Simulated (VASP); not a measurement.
Computed with PBE GGA, VASP's PBE PAW potentials (set 64) (plane waves; VASP).

Input for VASP

KPOINTS:
```
kpoints
0
G
 14 14 14
```

File POSCAR:
```
Au
1.0
  0.0000000000   2.0117210000   2.0214100000
  2.0709820000   0.0000000000   2.0214100000
  2.0709820000   2.0117210000   0.0000000000
Au
1
Direct
  0.0000000000   0.0000000000   0.0000000000
```

**INCAR**
```
# general
SYSTEM  = Au
PREC    = Accurate
ENCUT   = 400   # plane-wave cut-off (eV)
LREAL   = F   # projection in real space or not
LASPH   = T

# electronic loop
EDIFF   = 1E-6
NELM    = 100
ALGO    = Normal
IMIX    = 1
AMIX    = 0.1
BMIX    = 3.0
LMAXMIX = 6

# smearing
ISMEAR  = 1
SIGMA   = 0.1

# functional
GGA     = PE   # PBE

# ions
ISIF    = 2   # forces and stress, cell fixed

# output
LWAVE   = F
LCHARG  = F
```

POTCAR, in this order: Au (PBE.64 set). Program: vasp_std.

Output

**OSZICAR**
```
       N       E                     dE             d eps       ncg     rms          rms(c)
DAV:   1     0.306548436705E+02    0.30655E+02   -0.50232E+03  9392   0.867E+02
DAV:   2    -0.321107008016E+01   -0.33866E+02   -0.31475E+02  8022   0.169E+02
DAV:   3    -0.344872180280E+01   -0.23765E+00   -0.23744E+00  8908   0.146E+01
DAV:   4    -0.344933170426E+01   -0.60990E-03   -0.60989E-03  8563   0.780E-01
DAV:   5    -0.344933543162E+01   -0.37274E-05   -0.37292E-05  8450   0.581E-02    0.977E+00
DAV:   6    -0.341221215028E+01    0.37123E-01   -0.93181E-03  8258   0.980E-01    0.882E+00
DAV:   7    -0.337948708161E+01    0.32725E-01   -0.78823E-03  8313   0.896E-01    0.797E+00
DAV:   8    -0.335082584985E+01    0.28661E-01   -0.66011E-03  8148   0.816E-01    0.721E+00
DAV:   9    -0.332586302269E+01    0.24963E-01   -0.55367E-03  8197   0.744E-01    0.653E+00
DAV:  10    -0.330423034641E+01    0.21633E-01   -0.46413E-03  8027   0.678E-01    0.592E+00
DAV:  11    -0.328556857956E+01    0.18662E-01   -0.38913E-03  8104   0.619E-01    0.537E+00
DAV:  12    -0.326953595309E+01    0.16033E-01   -0.32597E-03  8021   0.564E-01    0.487E+00
DAV:  13    -0.325581377678E+01    0.13722E-01   -0.27301E-03  8051   0.515E-01    0.443E+00
DAV:  14    -0.324410953183E+01    0.11704E-01   -0.22845E-03  7930   0.469E-01    0.403E+00
DAV:  15    -0.323415826523E+01    0.99513E-02   -0.19114E-03  7954   0.428E-01    0.366E+00
DAV:  16    -0.322572250954E+01    0.84358E-02   -0.15981E-03  7888   0.390E-01    0.333E+00
DAV:  17    -0.321859131595E+01    0.71312E-02   -0.13358E-03  7882   0.355E-01    0.304E+00
DAV:  18    -0.321257874057E+01    0.60126E-02   -0.11160E-03  7859   0.323E-01    0.277E+00
DAV:  19    -0.320752193770E+01    0.50568E-02   -0.93210E-04  7860   0.295E-01    0.253E+00
DAV:  20    -0.320327910575E+01    0.42428E-02   -0.77823E-04  7847   0.268E-01    0.230E+00
DAV:  21    -0.319972739065E+01    0.35517E-02   -0.64959E-04  7820   0.244E-01    0.210E+00
DAV:  22    -0.319676082763E+01    0.29666E-02   -0.54203E-04  7822   0.223E-01    0.192E+00
DAV:  23    -0.319428838851E+01    0.24724E-02   -0.45218E-04  7811   0.203E-01    0.175E+00
DAV:  24    -0.319223216004E+01    0.20562E-02   -0.37713E-04  7796   0.185E-01    0.160E+00
DAV:  25    -0.319052568008E+01    0.17065E-02   -0.31445E-04  7781   0.168E-01    0.146E+00
DAV:  26    -0.318911242965E+01    0.14133E-02   -0.26215E-04  7843   0.153E-01    0.134E+00
DAV:  27    -0.318794447800E+01    0.11680E-02   -0.21850E-04  7767   0.140E-01    0.122E+00
DAV:  28    -0.318698129559E+01    0.96318E-03   -0.18209E-04  7811   0.127E-01    0.112E+00
DAV:  29    -0.318618869189E+01    0.79260E-03   -0.15172E-04  7813   0.116E-01    0.102E+00
DAV:  30    -0.318553789279E+01    0.65080E-03   -0.12640E-04  7820   0.105E-01    0.936E-01
DAV:  31    -0.318500474127E+01    0.53315E-03   -0.10529E-04  7808   0.961E-02    0.856E-01
DAV:  32    -0.318456899938E+01    0.43574E-03   -0.87695E-05  7828   0.875E-02    0.783E-01
DAV:  33    -0.318421374667E+01    0.35525E-03   -0.73037E-05  7822   0.797E-02    0.717E-01
DAV:  34    -0.318392487208E+01    0.28887E-03   -0.60826E-05  7836   0.726E-02    0.656E-01
DAV:  35    -0.318369062003E+01    0.23425E-03   -0.50654E-05  7840   0.662E-02    0.600E-01
DAV:  36    -0.318350122486E+01    0.18940E-03   -0.42183E-05  7859   0.603E-02    0.550E-01
DAV:  37    -0.318334859226E+01    0.15263E-03   -0.35129E-05  7888   0.550E-02    0.503E-01
DAV:  38    -0.318322601425E+01    0.12258E-03   -0.29255E-05  7896   0.501E-02    0.461E-01
DAV:  39    -0.318312795268E+01    0.98062E-04   -0.24367E-05  7972   0.457E-02    0.422E-01
DAV:  40    -0.318304984510E+01    0.78108E-04   -0.20293E-05  7926   0.416E-02    0.386E-01
DAV:  41    -0.318298792766E+01    0.61917E-04   -0.16906E-05  7934   0.380E-02    0.354E-01
DAV:  42    -0.318293911945E+01    0.48808E-04   -0.14084E-05  7889   0.346E-02    0.324E-01
DAV:  43    -0.318290088873E+01    0.38231E-04   -0.11735E-05  7828   0.316E-02    0.297E-01
DAV:  44    -0.318287116587E+01    0.29723E-04   -0.97803E-06  7834   0.288E-02    0.272E-01
DAV:  45    -0.318284826350E+01    0.22902E-04   -0.81519E-06  7746   0.263E-02    0.249E-01
DAV:  46    -0.318283080628E+01    0.17457E-04   -0.67973E-06  7738   0.240E-02    0.228E-01
DAV:  47    -0.318281767936E+01    0.13127E-04   -0.56686E-06  7663   0.219E-02    0.209E-01
DAV:  48    -0.318280797885E+01    0.97005E-05   -0.47277E-06  7304   0.200E-02    0.192E-01
DAV:  49    -0.318280096953E+01    0.70093E-05   -0.39409E-06  5880   0.183E-02    0.176E-01
DAV:  50    -0.318279606550E+01    0.49040E-05   -0.33130E-06  5705   0.168E-02    0.161E-01
DAV:  51    -0.318279279700E+01    0.32685E-05   -0.27636E-06  5278   0.154E-02    0.148E-01
DAV:  52    -0.318279078338E+01    0.20136E-05   -0.23092E-06  4534   0.141E-02    0.136E-01
DAV:  53    -0.318278972486E+01    0.10585E-05   -0.19322E-06  4551   0.129E-02    0.124E-01
DAV:  54    -0.318278938198E+01    0.34288E-06   -0.16116E-06  4178   0.118E-02
   1 F= -.31827894E+01 E0= -.31828039E+01  d E =0.435160E-04
```

File OUTCAR:
```
------------------------ aborting loop because EDIFF is reached ----------------------------------------
  FORCE on cell =-STRESS in cart. coord.  units (eV):
  Direction    XX          YY          ZZ          XY          YZ          ZX
  --------------------------------------------------------------------------------------
  Total        0.9371664      1.0293192      1.0157870      0.0000000      0.0000000      0.0000000
  in kB       89.1453709     97.9111602     96.6239399      0.0000000      0.0000000      0.0000000
  external PRESSURE =      94.5601570 kB  Pullay stress =       0.0000000 kB
  volume of cell :       16.84
      direct lattice vectors                 reciprocal lattice vectors
     0.000000000  2.011721000  2.021410000    -0.241431360  0.248543411  0.247352096
     2.070982000  0.000000000  2.021410000     0.241431360 -0.248543411  0.247352096
     2.070982000  2.011721000  0.000000000     0.241431360  0.248543411 -0.247352096
 POSITION                                       TOTAL-FORCE (eV/Angst)
 -----------------------------------------------------------------------------------
      0.00000      0.00000      0.00000         0.000000      0.000000      0.000000
 -----------------------------------------------------------------------------------
    total drift:                                0.000000      0.000000      0.000000
  FREE ENERGIE OF THE ION-ELECTRON SYSTEM (eV)
  ---------------------------------------------------
  free  energy   TOTEN  =        -3.1827893820 eV

  energy  without entropy=       -3.1828328979  energy(sigma->0) =       -3.18280389
```
(Selected blocks of OUTCAR.)

The compound is Au in the fcc structure. The cell was not relaxed at this level, and its lattice is strained from cubic to face-centred orthorhombic (Fmmm). The run is one of a series of settings (AMIX = 0.1, BMIX = 3.0, IMIX = 1 against the base run), some of them coarse on purpose.
